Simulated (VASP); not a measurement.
Computed with LDA (Ceperley-Alder, Perdew-Zunger), VASP's LDA PAW potentials (set 64) (plane waves; VASP).

A VASP calculation is set up with these files.

File POSCAR:
```
CdTe
1
    0.0000000000     3.1186241545     3.1186241545
    3.1186241545     0.0000000000     3.1186241545
    3.1186241545     3.1186241545     0.0000000000
Cd Te
1 1
Direct
  0.0000000000   0.0000000000   0.0000000000
  0.2500000000   0.2500000000   0.2500000000
```

### INCAR
```
SYSTEM = CdTe
PREC = Accurate; ENCUT = 500; LREAL = .FALSE.
LASPH = .TRUE.
EDIFF = 1E-6; NELM = 100; ALGO = Normal
LMAXMIX = 4
ISMEAR = 0; SIGMA = 0.05
IBRION = 2; NSW = 40; ISIF = 3
EDIFFG = -0.02; PSTRESS = 100
LWAVE = .FALSE.; LCHARG = .FALSE.
```

KPOINTS:
```
Automatic mesh
0
G
 7 7 7
0 0 0
```

POTCAR, in this order: Cd Te (LDA.64 set). Program: vasp_std.

The resulting files:

OSZICAR:
```
       N       E                     dE             d eps       ncg     rms          rms(c)
DAV:   1     0.101501931683E+03    0.10150E+03   -0.83501E+03   528   0.118E+03
DAV:   2    -0.217956375065E+01   -0.10368E+03   -0.99989E+02   580   0.284E+02
DAV:   3    -0.618020935629E+01   -0.40006E+01   -0.39898E+01   630   0.569E+01
DAV:   4    -0.621960589642E+01   -0.39397E-01   -0.39393E-01   722   0.505E+00
DAV:   5    -0.621971878998E+01   -0.11289E-03   -0.11289E-03   610   0.248E-01    0.751E+00
DAV:   6    -0.599667254490E+01    0.22305E+00   -0.47095E-01   575   0.104E+01    0.580E+00
DAV:   7    -0.597270031876E+01    0.23972E-01   -0.12401E-01   595   0.279E+00    0.193E+00
DAV:   8    -0.597083131383E+01    0.18690E-02   -0.12793E-02   550   0.168E+00    0.564E-01
DAV:   9    -0.597056613677E+01    0.26518E-03   -0.91690E-04   590   0.380E-01    0.172E-01
DAV:  10    -0.597055065347E+01    0.15483E-04   -0.10850E-04   570   0.984E-02    0.642E-02
DAV:  11    -0.597055280654E+01   -0.21531E-05   -0.26140E-05   618   0.625E-02    0.243E-02
DAV:  12    -0.597055208931E+01    0.71723E-06   -0.19381E-06   457   0.184E-02
   1 F= -.21843087E+01 E0= -.21843087E+01  d E =-.218431E+01
       N       E                     dE             d eps       ncg     rms          rms(c)
DAV:   1    -0.925051462591E+01   -0.32800E+01   -0.68269E+01   605   0.112E+02    0.133E+01
DAV:   2    -0.565945900835E+01    0.35911E+01   -0.12771E+01   595   0.684E+01    0.355E+00
DAV:   3    -0.547878651199E+01    0.18067E+00   -0.79114E-01   525   0.769E+00    0.200E+00
DAV:   4    -0.543385185354E+01    0.44935E-01   -0.77332E-02   565   0.176E+00    0.801E-01
DAV:   5    -0.543072307106E+01    0.31288E-02   -0.48487E-03   631   0.875E-01    0.567E-01
DAV:   6    -0.543045482099E+01    0.26825E-03   -0.22418E-03   535   0.495E-01    0.849E-02
DAV:   7    -0.543045413756E+01    0.68343E-06   -0.16363E-04   625   0.164E-01    0.582E-02
DAV:   8    -0.543045041504E+01    0.37225E-05   -0.21381E-05   565   0.331E-02    0.121E-02
DAV:   9    -0.543044985854E+01    0.55650E-06   -0.16344E-06   378   0.134E-02
   2 F= -.21441948E+01 E0= -.21441948E+01  d E =0.401139E-01
       N       E                     dE             d eps       ncg     rms          rms(c)
DAV:   1    -0.682664875108E+01   -0.13962E+01   -0.21297E+01   595   0.690E+01    0.924E+00
DAV:   2    -0.592563665622E+01    0.90101E+00   -0.22953E+00   570   0.280E+01    0.353E+00
DAV:   3    -0.582676254797E+01    0.98874E-01   -0.20114E-01   585   0.591E+00    0.305E+00
DAV:   4    -0.580378629331E+01    0.22976E-01   -0.33664E-02   545   0.131E+00    0.579E-01
DAV:   5    -0.580278516957E+01    0.10011E-02   -0.17910E-03   553   0.557E-01    0.354E-01
DAV:   6    -0.580262116864E+01    0.16400E-03   -0.35084E-04   563   0.184E-01    0.201E-01
DAV:   7    -0.580255263499E+01    0.68534E-04   -0.18819E-04   600   0.190E-01    0.276E-02
DAV:   8    -0.580255694355E+01   -0.43086E-05   -0.36096E-05   540   0.611E-02    0.243E-02
DAV:   9    -0.580255773067E+01   -0.78712E-06   -0.42814E-06   500   0.290E-02
   3 F= -.22465400E+01 E0= -.22465400E+01  d E =-.622313E-01
       N       E                     dE             d eps       ncg     rms          rms(c)
DAV:   1    -0.579770648073E+01    0.48505E-02   -0.73283E-03   600   0.122E+00    0.143E-01
DAV:   2    -0.579736511011E+01    0.34137E-03   -0.95075E-04   590   0.544E-01    0.536E-02
DAV:   3    -0.579733381030E+01    0.31300E-04   -0.75843E-05   570   0.101E-01    0.432E-02
DAV:   4    -0.579732803897E+01    0.57713E-05   -0.10720E-05   555   0.303E-02    0.704E-03
DAV:   5    -0.579732770015E+01    0.33882E-06   -0.10537E-06   285   0.163E-02
   4 F= -.22465547E+01 E0= -.22465547E+01  d E =-.622460E-01
```

OUTCAR:
```
------------------------ aborting loop because EDIFF is reached ----------------------------------------
  FORCE on cell =-STRESS in cart. coord.  units (eV):
  Direction    XX          YY          ZZ          XY          YZ          ZX
  --------------------------------------------------------------------------------------
  Total        3.5636003      3.5636003      3.5636003     -0.0000000      0.0000000      0.0000000
  in kB      100.3612535    100.3612535    100.3612535     -0.0000000      0.0000000      0.0000000
  external PRESSURE =       0.3612535 kB  Pullay stress =     100.0000000 kB
  volume of cell :       56.89
      direct lattice vectors                 reciprocal lattice vectors
     0.000000000  3.052585460  3.052585460    -0.163795578  0.163795578  0.163795578
     3.052585460  0.000000000  3.052585460     0.163795578 -0.163795578  0.163795578
     3.052585460  3.052585460 -0.000000000     0.163795578  0.163795578 -0.163795578
  FREE ENERGIE OF THE ION-ELECTRON SYSTEM (eV)
  ---------------------------------------------------
  free  energy   TOTEN  =        -5.7973277002 eV

  energy  without entropy=       -5.7973277002  energy(sigma->0) =       -5.79732770
  enthalpy is  TOTEN    =        -2.2465547138 eV   P V=        3.5507729864

 reached required accuracy - stopping structural energy minimisation
```
(Selected blocks of OUTCAR.)

### CONTCAR
```
CdTe
   1.00000000000000
     0.0000000000000000    3.0525854602680247    3.0525854602680247
     3.0525854602680247    0.0000000000000000    3.0525854602680247
     3.0525854602680247    3.0525854602680247   -0.0000000000000000
  Cd              Te
     1     1
Direct
     0.0000000000000000    0.0000000000000000    0.0000000000000000
     0.2500000000000000    0.2500000000000000    0.2500000000000000
```

**OUTCAR**
```
 val. band max:        4.0196349161   @ k =   0.0000   0.0000   0.0000

 cond. band min:       5.1359920377   @ k =   0.0000   0.0000   0.0000


 Fermi energy:         4.2797022252

 k-point     1 :       0.0000    0.0000    0.0000
  band No.  band energies     occupation
      1      -8.4301      2.00000
      2      -5.0923      2.00000
      3      -5.0923      2.00000
      4      -5.0923      2.00000
      5      -4.6705      2.00000
      6      -4.6705      2.00000
      7       4.0196      2.00000
      8       4.0196      2.00000
      9       4.0196      2.00000
     10       5.1360      0.00000
     11       8.3371      0.00000
     12       8.3371      0.00000
     13       8.3371      0.00000

 k-point     2 :       0.1429    0.0000    0.0000
  band No.  band energies     occupation
      1      -8.3190      2.00000
      2      -5.0692      2.00000
      3      -5.0692      2.00000
      4      -5.0257      2.00000
      5      -4.6731      2.00000
      6      -4.6731      2.00000
      7       2.3185      2.00000
      8       3.7600      2.00000
      9       3.7600      2.00000
     10       6.0563      0.00000
     11       8.5435      0.00000
     12       8.6807      0.00000
     13       8.6807      0.00000

 k-point     3 :       0.2857    0.0000    0.0000
  band No.  band energies     occupation
      1      -8.0656      2.00000
      2      -5.0230      2.00000
      3      -5.0230      2.00000
      4      -4.7601      2.00000
      5      -4.6714      2.00000
      6      -4.6714      2.00000
      7       0.1952      2.00000
      8       3.2827      2.00000
      9       3.2827      2.00000
     10       6.0540      0.00000
     11       9.0581      0.00000
     12       9.0581      0.00000
     13      10.0230      0.00000

 k-point     4 :       0.4286    0.0000    0.0000
  band No.  band energies     occupation
      1      -7.8644      2.00000
      2      -4.9942      2.00000
      3      -4.9942      2.00000
...
```

Energy and stress use the plane-wave basis of the starting cell. Unless said otherwise, spin-orbit coupling is left out, though it shifts the bands of the heavy elements here.

The compound is CdTe in the zinc blende structure. This run relaxes it under an external pressure of 10 GPa, where zinc blende is no longer the stable phase: real CdTe turns to rock salt at a lower pressure. Symmetry was kept, so distortions that lower it aren't found.
